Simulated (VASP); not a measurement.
The cell holds one PbSe (rock salt) (100) slab, with vacuum along c, ions free to move until forces fall under 0.03 eV/Å, no reconstruction beyond this cell, dipole correction on.

Input:

```
CELL_PARAMETERS angstrom
      4.31366     0.00000     0.00000
      0.00000     4.31366     0.00000
      0.00000     0.00000    27.15291
ATOMIC_POSITIONS crystal
  Pb 0.00000 0.50000 0.33547
  Pb 0.50000 0.00000 0.43957
  Pb 0.00000 0.50000 0.56043
  Pb 0.50000 0.00000 0.66453
  Se 0.00000 0.50000 0.44086
  Se 0.50000 0.00000 0.33328
  Se 0.00000 0.50000 0.66672
  Se 0.50000 0.00000 0.55914
```

These are PBEsol GGA, VASP's PBE PAW potentials (set 64) (plane waves; VASP 6.6.1) values and carry that method's errors. Run with 400 eV cut-off, 5×5×1 Γ-centred mesh, Gaussian smearing of 0.050 eV, potentials Pb_d Se.

Slab and bulk use different k-meshes, so the surface energy is good to a few per cent at best.

The surface energy comes out as 0.24 J/m². The band edges can't be read from this run: they lie at the zone-boundary point onto which bulk L projects, and an odd Γ-centred mesh misses it.

The cell is a thin slab with vacuum, built from PbSe (rock salt): (100) face.
